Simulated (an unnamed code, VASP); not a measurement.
**GaAs: VASP beside the unnamed code**

Wanted: the spread between two codes on one cell, functional and k mesh. The cell is generated by rule, not measured, and may not be a known phase. The structure shown is the end of the unnamed-code relaxation below.

Program: the unnamed code. Level of theory: plane waves, with VASP 6.6.1 beside it; PBEsol. Results are calculated unless marked as measured.

## Step 1: The starting structure

It takes space group I-4m2 (No. 119, tetragonal). Conventional cell: a = 4.052 Å, b = 4.052 Å, c = 5.585 Å, α = 90.00°, β = 90.00°, γ = 90.00°. Nearest to Ga lie 4 As at 2.46 Å. Nearest to As lie 4 Ga at 2.46 Å. Farther neighbours are not listed.

Structure file:

```cif
data_structure
_symmetry_space_group_name_H-M 'P 1'
_symmetry_Int_Tables_number 1
_cell_length_a 4.0520
_cell_length_b 4.0520
_cell_length_c 5.5851
_cell_angle_alpha 90.000
_cell_angle_beta 90.000
_cell_angle_gamma 90.000
_cell_volume 91.70
loop_
_atom_site_label
_atom_site_type_symbol
_atom_site_fract_x
_atom_site_fract_y
_atom_site_fract_z
_atom_site_occupancy
Ga1 Ga 0.00000 0.00000 0.00000 1
Ga2 Ga 0.50000 0.50000 0.50000 1
As3 As 0.50000 0.00000 0.25000 1
As4 As 0.00000 0.50000 0.75000 1
```

## Step 2: unnamed code: relaxation, PBEsol

The unnamed code runs on its default PAW (the set named soft_2) files.

This run makes the geometry at which the two programs are then compared.

input.yaml

```yaml
crystal:
  lattice:
    - [4.052, 0.0, 0.0]
    - [0.0, 4.052, 0.0]
    - [0.0, 0.0, 5.7637246517]
  atoms:
    - { symbol: Ga, position: [0.0, 0.0, 0.0] }
    - { symbol: As, position: [0.5, 0.0, 0.25] }
    - { symbol: Ga, position: [0.5, 0.5, 0.5] }
    - { symbol: As, position: [0.0, 0.5, 0.75] }
kpoints:
  mp_grid: { grid: [6, 6, 4] }
scf:
  occupations: { method: fixed }
  max_iter: 120
hamiltonian:
  xc: pbesol
output: {}
relax:
  f_tol: 0.01
  max_steps: 40
  cell: { fix: [a, b, angles] }
```

Run with:

```console
$ dft run input.yaml --threads 4 --pin off --max-ram 16384MiB --backend cpu --events-out ev --progress --plain --runs-dir out
```

Numbers of over 12 decimals in the logs are rounded to 6 here.

The program printed:

```text
Engine: dft, aarch64-unknown-linux-gnu
Pseudopotentials: kind: paw
Pseudopotential: Ga, paw, valence charge 13, recommended cutoff 420 eV (normal), Ga.paw
Pseudopotential: As, paw, valence charge 15, recommended cutoff 420 eV (normal), As.paw
Functional definition: PBEsol
  exchange = pbesol_x
  correlation = pbesol_c
Crystal: 4 atoms, lattice volume = 94.633 Å³
Basis set: ecut = 420 eV, 1875 PW (Γ), exchange–correlation on 60×60×80 points (8 copies of the dense FFT grid, shifted against one another)
Bands: 34, of which v1, the nominal top of the filled ones, is band 28 counted from 1 (27 counted from 0)
Symmetry: 16 space group operations
Space group: I-4m2 (ITA 119), of the structure as read, at distance tolerance 4.6e-5 Å
k-points: 30 of 144 (time reversal used)
Non-local potential: Ga, projectors of the file, l = 0: 2, l = 1: 2, l = 2: 3, l = 3: 1
Non-local potential: As, projectors of the file, l = 0: 2, l = 1: 2, l = 2: 3, l = 3: 1
PAW form: soft (Blöchl's): semilocal exchange-correlation on the pseudo side does not see the compensation charge
PAW frozen core: Ga, regenerated for the run's functional, and the local potential with it (the file was generated under x = pbe(κ = 0.804, μ = 0.219515), c = pbe(β = 0.066725))
PAW frozen core: As, regenerated for the run's functional, and the local potential with it (the file was generated under x = pbe(κ = 0.804, μ = 0.219515), c = pbe(β = 0.066725))
PAW one-centre angular grid: Ga, 590 points (default); XC on 64 Gauss nodes
PAW one-centre angular grid: As, 590 points (default); XC on 64 Gauss nodes
Initial density: superposition of atomic densities (neutral atoms: chi_scale 0, normalization atom), corrected by the library's trained network
Initial wavefunctions: pseudopotential atomic-orbital guess
Functional: x = pbesol(κ = 0.804, μ = 0.123457), c = pbesol(β = 0.046)
SCF iter   1: F=—  HF=-17113.670502 eV  |F-HF|=—  |Δ(HF+E_count)|=         —  Δρ=3.20e-3  dr2=1.63e-2  ethr=1.77e-3  ⟨swp⟩=4.6  Hψ=3333  notcnv=0  defer=104
preconditioner: auto → Resta (q_TF=auto, 2.500 Å⁻¹)  ε∞=3.5  [insulator: Δε(μ)=0.080 eV  Ē_g=14.400 eV  n_scr=28 (ndim 8)  ℏωp=22.9 eV  f_vac=0.101  ε∞_Penn≈3.5]
SCF iter   2: F=—  HF=-17113.664061 eV  |F-HF|=—  |Δ(HF+E_count)|=   6.44e-3  Δρ=1.65e-3  dr2=4.23e-3  ethr=2.92e-5  ⟨swp⟩=2.9  Hψ=2110  notcnv=0  defer=120
SCF iter   3: F=—  HF=-17113.663580 eV  |F-HF|=—  |Δ(HF+E_count)|=   4.82e-4  Δρ=5.59e-4  dr2=5.00e-4  ethr=7.55e-6  ⟨swp⟩=3.0  Hψ=1565  notcnv=0  defer=120
SCF iter   4: F=—  HF=-17113.663645 eV  |F-HF|=—  |Δ(HF+E_count)|=   6.58e-5  Δρ=2.50e-4  dr2=9.39e-5  ethr=8.94e-7  ⟨swp⟩=2.0  Hψ=1575  notcnv=0  defer=90
automatic band count: iteration 4 solves 33 bands in place of 34: the levels show a gap, and the empty bands left out lie too high to hold charge; the band table lists the bands solved (type scf.n_extra_bands for more)
SCF iter   5: F=—  HF=-17113.663633 eV  |F-HF|=—  |Δ(HF+E_count)|=   1.25e-5  Δρ=1.26e-4  dr2=1.39e-5  ethr=1.68e-7  ⟨swp⟩=2.0  Hψ=1505  notcnv=0  defer=28
SCF iter   6: F=—  HF=-17113.663650 eV  |F-HF|=—  |Δ(HF+E_count)|=   1.70e-5  Δρ=2.45e-5  dr2=4.76e-7  ethr=2.47e-8  ⟨swp⟩=2.0  Hψ=1505  notcnv=0  defer=52
SCF iter   7: F=-17113.663651 eV  HF=-17113.663651 eV  |F-HF|=1.42e-8  |Δ(HF+E_count)|=   1.14e-6  Δρ=6.02e-6  dr2=2.47e-8  ethr=1.79e-10  ⟨swp⟩=4.2  Hψ=3630  notcnv=0
SCF 1 converged in 7 iterations: F = -17113.663651 eV  dr2 = 2.47e-8
  greatest PAW one-centre occupation: 0.999 electrons in one spin orbital (limit 2), on the As atom at site 3 (counted from 0), in its partial waves of l = 2
relax step   1: F+E_penalty+E_count = -17113.66365105 eV  Δ(F+E_penalty+E_count) = +0.000e0 eV  max|allowed force component| = 6.830e-17 eV/Å  Δτ_max = 0.0000 Å  P = -2.748 GPa  Ω = 94.633 Å³  fix = [a, b, alpha, beta, gamma]  reactions: a -2.555, b -2.555 GPa  (7 SCF iters, dr2 threshold 1.00e-7 eV, accepted)
[...]
relax step   2: F+E_penalty+E_count = -17113.69309341 eV  Δ(F+E_penalty+E_count) = -2.944e-2 eV  max|allowed force component| = 3.816e-17 eV/Å  Δτ_max = 0.0000 Å  P = -0.925 GPa  Ω = 91.830 Å³  energy of the carried Pulay correction = +5.076e-4 eV  fix = [a, b, alpha, beta, gamma]  reactions: a -1.319, b -1.319 GPa  (6 SCF iters, dr2 threshold 4.00e-7 eV, accepted)
[...]
relax step   3: F+E_penalty+E_count = -17113.69317123 eV  Δ(F+E_penalty+E_count) = -7.782e-5 eV  max|allowed force component| = 3.036e-17 eV/Å  Δτ_max = 0.0000 Å  P = -0.834 GPa  Ω = 91.700 Å³  energy of the carried Pulay correction = +5.314e-4 eV  fix = [a, b, alpha, beta, gamma]  reactions: a -1.254, b -1.254 GPa  (4 SCF iters, dr2 threshold 4.78e-8 eV, accepted)
[...]
relax step   4: F+E_penalty+E_count = -17113.69266848 eV  Δ(F+E_penalty+E_count) = +5.028e-4 eV  max|allowed force component| = 3.610e-17 eV/Å  Δτ_max = 0.0000 Å  P = -0.835 GPa  Ω = 91.700 Å³  fix = [a, b, alpha, beta, gamma]  reactions: a -1.254, b -1.254 GPa  stress off target by 3.88e-3 GPa on what of the cell is left free  SCF on the basis re-selected at this cell (its energy is not comparable with the rows above)  (6 SCF iters)
basis re-selected at this cell: Δ(F+E_penalty+E_count) = +5.028e-4 eV, ΔP = -0.001 GPa vs the last step (what re-selecting the basis moved, of the pressure what is left beyond the Pulay correction that the steps carried, after the strain that the cell walked since its last selection, with what the two solves' SCF thresholds leave and, on support functions, any second-order correction that the steps lacked; it is no m [...]
SCF converged after 6 iterations
Free energy (F): -17113.692668 eV
Harris-Foulkes:  -17113.692668 eV  (|F-HF|=2.18e-11)
Internal energy: -17113.692668 eV  (E = F + TS)
E sigma→0 (E₀):  -17113.692668 eV
Fermi energy:    7.945395 eV
--- Per-component energies (eV) ---
  E_band       = -641.881669
  E_kinetic    = 438.051198
  E_local      = -7879.650224  (includes V_loc(G=0)·N_el)
  E_nonlocal   = -484.518466
  E_hartree    = 3960.013802
  E_xc         = -294.048678
  E_vxc        = -274.294413  (∫ρ·V_xc dr)
  E_paw        = -7485.663406  (= ΣΔE_a)
  E_vpaw       = -361.496837  (= ΣTr[D̂ρ^β])
  E_aug_tail   = -0.000238  (compensation charges beyond the density's cutoff)
  E_ewald      = -5371.535470
  E_core_change = 3.658813  (= ΣΔE_core)
  E_smearing   = -0.000000  (= −TS)
  E_closure    = 0.000000  (closes the sum)
  Σ components = -17113.692668   (vs F -17113.692668, Δ=0.00e0)
--- Forces (eV/Å), atoms counted from 1 ---
  atom   1  Ga    -0.00000000    -0.00000000     0.00000000
  atom   2  As     0.00000000     0.00000000     0.00000000
  atom   3  Ga    -0.00000000    -0.00000000     0.00000000
  atom   4  As     0.00000000     0.00000000     0.00000000
  max |Σ_I F_I| component: 1.17e-16 eV/Å
--- Stress (GPa, compression-positive) ---
       -1.254073       0.000000       0.000000
        0.000000      -1.254073       0.000000
        0.000000       0.000000       0.003882
  P = ⅓ Tr σ = -0.8348 GPa (-8.348 kbar)
--- Relaxed structure (3 steps of the walk, 3 accepted, 1 SCFs on fresh bases) ---
  F+E_penalty+E_count = -17113.69266848 eV   max|allowed force component| = 3.610e-17 eV/Å   (the final SCF, on the basis selected at the relaxed cell)
  cell:  # Å, volume = 91.7002 Å³
    - [4.052, 0, 0]
    - [0, 4.052, 0]
    - [0, 0, 5.585105]
  atoms:
    - { symbol: Ga, position: [0, 0, 0] }
    - { symbol: As, position: [0.5, 0, 0.25] }
    - { symbol: Ga, position: [0.5, 0.5, 0.5] }
    - { symbol: As, position: [0, 0.5, 0.750000] }
```

The job ended after 8.6 s (4 threads of Arm Neoverse V1, shared host; peak memory 0.4 GiB).

The column dr2 measures how far the density is from self-consistency, as an energy; F and HF (Harris–Foulkes) agree once it is small.

## Step 3: VASP: single point, PBEsol

The same cell, functional and mesh now go to VASP, with its own data sets.

Lines of VASP's logs that name or quote its potential files are left out.

INCAR

```
SYSTEM = GaAs
PREC = Accurate
ENCUT = 500
EDIFF = 1E-06
NELM = 120
ISMEAR = 0
SIGMA = 0.01
LREAL = .FALSE.
ALGO = Normal
GGA = PS
NBANDS = 24
LORBIT = 11
LWAVE = .FALSE.
LCHARG = .FALSE.
ISIF = 2
LASPH = .TRUE.
GGA_COMPAT = .FALSE.
EFERMI = MIDGAP
```

POSCAR

```
GaAs
1.0
    4.0520000000      0.0000000000      0.0000000000
    0.0000000000      4.0520000000      0.0000000000
    0.0000000000      0.0000000000      5.5851054470
Ga As
2 2
Direct
    0.0000000000      0.0000000000      0.0000000000
    0.5000000000      0.5000000000      0.5000000000
    0.5000000000      0.0000000000      0.2500000000
    0.0000000000      0.5000000000      0.7500000000
```

KPOINTS

```
Automatic mesh
0
Gamma
6 6 4
0 0 0
```

PAW data sets: Ga_d and As (PBE family, release 64).

Run with:

```console
$ mpirun -np 1 vasp_std
```

The program printed:

```text
[banner, memory and clock lines left out]
running    1 mpi-ranks, on    1 nodes
 distrk:  each k-point on    1 cores,    1 groups
 distr:  one band on    1 cores,    1 groups

 POSCAR found type information on POSCAR GaAs
 POSCAR found :  2 types and       4 ions
|                                                                             |
|               ----> ADVICE to this user running VASP <----                  |
|                                                                             |
|     You enforced a specific xc type in the INCAR file but a different       |
|     [... a line on the potential file left out ...]
|     I HOPE YOU KNOW WHAT YOU ARE DOING!                                     |
|                                                                             |

 LDA part: xc-table for (Slater+PW92), standard interpolation
 POSCAR, INCAR and KPOINTS ok, starting setup
 FFT: planning ... GRIDC
 FFT: planning ... GRID_SOFT
 FFT: planning ... GRID
 WAVECAR not read
 entering main loop
       N       E                     dE             d eps       ncg     rms          rms(c)
DAV:   1     0.227660161717E+03    0.22766E+03   -0.17219E+04  1480   0.206E+03
DAV:   2     0.654887989679E+01   -0.22111E+03   -0.21472E+03  1584   0.436E+02
DAV:   3    -0.178940073528E+02   -0.24443E+02   -0.24321E+02  1816   0.117E+02
DAV:   4    -0.185380498844E+02   -0.64404E+00   -0.64371E+00  1616   0.210E+01
DAV:   5    -0.185516984311E+02   -0.13649E-01   -0.13645E-01  1816   0.278E+00    0.409E+00
DAV:   6    -0.182206836195E+02    0.33101E+00   -0.58051E-01  2120   0.120E+01    0.232E+00
DAV:   7    -0.181614466557E+02    0.59237E-01   -0.23375E-01  1936   0.309E+00    0.745E-01
DAV:   8    -0.181588140429E+02    0.26326E-02   -0.38541E-02  1720   0.257E+00    0.164E-01
DAV:   9    -0.181588622663E+02   -0.48223E-04   -0.48271E-03  1808   0.120E+00    0.587E-02
DAV:  10    -0.181588885657E+02   -0.26299E-04   -0.57156E-04  1656   0.241E-01    0.284E-02
DAV:  11    -0.181589462666E+02   -0.57701E-04   -0.14620E-04  1944   0.936E-02    0.108E-02
DAV:  12    -0.181589453527E+02    0.91388E-06   -0.16635E-05  1640   0.418E-02    0.712E-03
DAV:  13    -0.181589466229E+02   -0.12703E-05   -0.98827E-06  1400   0.119E-02    0.944E-03
DAV:  14    -0.181589453204E+02    0.13026E-05   -0.38862E-06  1352   0.105E-02    0.148E-03
DAV:  15    -0.181589453707E+02   -0.50311E-07   -0.26522E-07   904   0.270E-03
   1 F= -.18158945E+02 E0= -.18158945E+02  d E =-.517005E-71
```

OUTCAR, selected parts (step 3):

```text
ion  position               nearest neighbor table
   1  0.000  0.000  0.000-   3 2.46   4 2.46   4 2.46   3 2.46
   2  0.500  0.500  0.500-   3 2.46   4 2.46   3 2.46   4 2.46
   3  0.500  0.000  0.250-   1 2.46   2 2.46   2 2.46   1 2.46
   4  0.000  0.500  0.750-   1 2.46   2 2.46   1 2.46   2 2.46

  LATTYP: Found a simple tetragonal cell.
 ALAT       =     4.0520000000
 C/A-ratio  =     1.3783577115

 Subroutine GETGRP returns: Found  8 space group operations
 (whereof  8 operations were pure point group operations)

The static configuration has the point symmetry D_2d.

 Found     30 irreducible k-points:

   k-points           NKPTS =     30   k-points in BZ     NKDIM =     30   number of bands    NBANDS=     24

   dimension x,y,z NGX =    30 NGY =   30 NGZ =   42
   dimension x,y,z NGXF=    60 NGYF=   60 NGZF=   84

   ENCUT  =  500.0 eV  36.75 Ry    6.06 a.u.   7.39  7.39 10.18*2*pi/ulx,y,z

   NELECT =      36.0000    total number of electrons

 k-points in reciprocal lattice and weights: Automatic mesh
   0.00000000  0.00000000  0.00000000       0.007
   0.16666667  0.00000000  0.00000000       0.028
   0.33333333  0.00000000  0.00000000       0.028
   0.50000000  0.00000000  0.00000000       0.014
   0.16666667  0.16666667  0.00000000       0.028
   0.33333333  0.16666667  0.00000000       0.056
   0.50000000  0.16666667  0.00000000       0.028
   0.33333333  0.33333333  0.00000000       0.028
   0.50000000  0.33333333  0.00000000       0.028
[...]
0.50000000  0.33333333  0.50000000       0.028
   0.50000000  0.50000000  0.50000000       0.007

 average (electrostatic) potential at core
       1 -66.3464       2 -66.3464       3 -50.3343       4 -50.3343

 E-fermi :   3.8859

 k-point     1 :       0.0000    0.0000    0.0000
  band No.  band energies     occupation
    ...
     14       0.9124      2.00000
     15       0.9124      2.00000
     16       3.6230      2.00000
     17       3.6230      2.00000
     18       3.7616      2.00000
     19       4.0103      0.00000
     20       4.9457      0.00000
     21       5.0913      0.00000
     22       7.3132      0.00000
     23       7.3812      0.00000
    ...

 k-point     2 :       0.1667    0.0000    0.0000
  band No.  band energies     occupation
    ...
     14       0.1919      2.00000
     15       1.0996      2.00000
     16       1.5675      2.00000
     17       3.0731      2.00000
     18       3.4950      2.00000
     19       5.1947      0.00000
     20       5.4328      0.00000
     21       6.5988      0.00000
     22       7.4960      0.00000
     23       7.5861      0.00000
    ...

 k-point     3 :       0.3333    0.0000    0.0000
  band No.  band energies     occupation
    ...
     14      -0.4429      2.00000
     15      -0.2185      2.00000
     16       1.6229      2.00000
     17       1.6741      2.00000
     18       3.0592      2.00000
     19       5.6853      0.00000
     20       6.1054      0.00000
     21       8.1739      0.00000
     22       8.2070      0.00000
     23       9.1563      0.00000
    ...

  Total       -0.6372821     -0.6372821      0.0828412      0.0000000      0.0000000      0.0000000
  in kB      -11.1345345    -11.1345345      1.4473932      0.0000000      0.0000000      0.0000000
  external PRESSURE =      -6.9405586 kB  Pullay stress =       0.0000000 kB

  energy-cutoff  :      500.00
  volume of cell :       91.70
      direct lattice vectors                 reciprocal lattice vectors
     4.052000000  0.000000000  0.000000000     0.246791708  0.000000000  0.000000000
     0.000000000  4.052000000  0.000000000     0.000000000  0.246791708  0.000000000
     0.000000000  0.000000000  5.585105447     0.000000000  0.000000000  0.179047649

 POSITION                                       TOTAL-FORCE (eV/Angst)
 -----------------------------------------------------------------------------------
      0.00000      0.00000      0.00000        -0.000000      0.000000     -0.000000
      2.02600      2.02600      2.79255         0.000000     -0.000000      0.000000
      2.02600      0.00000      1.39628         0.000000     -0.000000     -0.000000
      0.00000      2.02600      4.18883         0.000000     -0.000000      0.000000
 -----------------------------------------------------------------------------------
    total drift:                                0.000000      0.000000      0.000000

  FREE ENERGIE OF THE ION-ELECTRON SYSTEM (eV)
  ---------------------------------------------------
  free  energy   TOTEN  =       -18.1589453707 eV

  energy  without entropy=      -18.1589453707  energy(sigma->0) =      -18.15894537

 total charge
# of ion       s       p       d       tot
------------------------------------------
    1        0.883   0.788   9.992  11.662
    2        0.883   0.788   9.992  11.662
    3        1.213   1.580   0.030   2.823
    4        1.213   1.580   0.030   2.823
--------------------------------------------------
tot          4.190   4.736  20.044  28.971

[... 3 further parts left out ...]
```

The run ends at a pressure of -0.69 GPa.

## Step 4: Differences

Known differences besides the potentials themselves: fixed occupations in the unnamed code, narrow Gaussian smearing in VASP; the data sets hold 56 valence electrons in the unnamed code (on its default PAW (the set named soft_2) files) and 36 in VASP; the cutoff is 420 eV in the unnamed code and 500 eV in VASP; the unnamed code makes its cores anew for this functional, VASP keeps those of its PBE data sets; the unnamed code's pressure holds a Pulay correction, VASP's none. Total energies have different zeros and are not compared.

Compared:

| quantity | unnamed code | VASP | difference |
| --- | --- | --- | --- |
| pressure (GPa) | -0.83 | -0.69 | -0.14 |
| gap on the k mesh (eV) | 0.236 | 0.249 | -0.013 |

A gap on the mesh is an upper bound, since the band edges may lie between its points.

## Step 5: Outcome

| Item | Value |
| --- | --- |
| difference in gap on the k mesh (single point, PBEsol) | -0.013 eV |

What this shows: The difference in gap on the k mesh is -0.013 eV (single point, PBEsol), within the 0.08 eV picked in this series as the mark of a large difference. The data sets hold unlike numbers of valence electrons (56 in the unnamed code and 36 in VASP), so part of the differences may come from the potentials. How closely two codes agree says nothing of how well the functional describes the real material.

[Lines on the potential files, build, host, timing and source positions are cut from VASP's logs without a mark.]

[Logs are printed without paths, hosts, clocks, repeated set-up lines and the standing remarks that a program may print on its own settings, such as how far it seeks lower states.]

[Hosts, paths, dates, database ids (printed as entryN), source tags and the programs' standing remarks are cut or masked in the printed files.]

[VASP runs that did not converge can be left out without a line of their own.]
